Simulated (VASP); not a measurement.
Input:

```
CELL_PARAMETERS angstrom
      3.95255     0.00000     0.00000
      0.00000     3.95255     0.00000
      0.00000     0.00000     3.95255
ATOMIC_POSITIONS crystal
  Ba 0.00000 0.00000 0.00000
  Ti 0.50000 0.50000 0.50000
  O  0.50000 0.00000 0.50000
  O  0.00000 0.50000 0.50000
  O  0.50000 0.50000 0.00000
```

Calculation: LDA (Ceperley-Alder, Perdew-Zunger), VASP's LDA PAW potentials (set 64) (plane waves; VASP). Numerical set-up: 600 eV cut-off, 8×8×8 Γ-centred mesh, Gaussian smearing of 0.050 eV, potentials Ba_sv Ti_sv O.

Stress in GPa, positive for a compressed cell; the cube axes lie along x, y and z, and the ions stay on their sites.

| strain | σxx | σyy | σzz |
|---|---|---|---|
| none | -0.38 | -0.38 | -0.38 |
| εzz = +0.5 % | -0.95 | -0.95 | -2.04 |
| εzz = -0.5 % | 0.22 | 0.22 | 1.38 |
| εzz = +1.0 % | -1.51 | -1.51 | -3.62 |
| εzz = -1.0 % | 0.84 | 0.84 | 3.23 |
| εzz = +1.5 % | -2.07 | -2.07 | -5.13 |
| εzz = -1.5 % | 1.47 | 1.47 | 5.17 |
| εzz = +2.0 % | -2.60 | -2.60 | -6.56 |
| εzz = -2.0 % | 2.12 | 2.12 | 7.22 |

**Question.** Fit C11 and C12 to these rows, and predict the stress for εzz = +3.0 %.

**Answer.** Least squares on Δσ_i = −C11 ε_i − C12 (ε_j + ε_k) over all components shown gives C11 = 344 GPa and C12 = 118 GPa, and so σxx, σyy, σzz = -3.92, -3.92, -10.69 GPa. The run gave -3.63, -3.63, -9.20 GPa; the difference holds the non-linear terms and numerical noise.

Left out are shears, moved atoms, failed runs and, from the fit, strains over 2.5 %.

The compound is BaTiO3 in the cubic perovskite structure, the ideal cubic form; the compound distorts at low or room temperature.
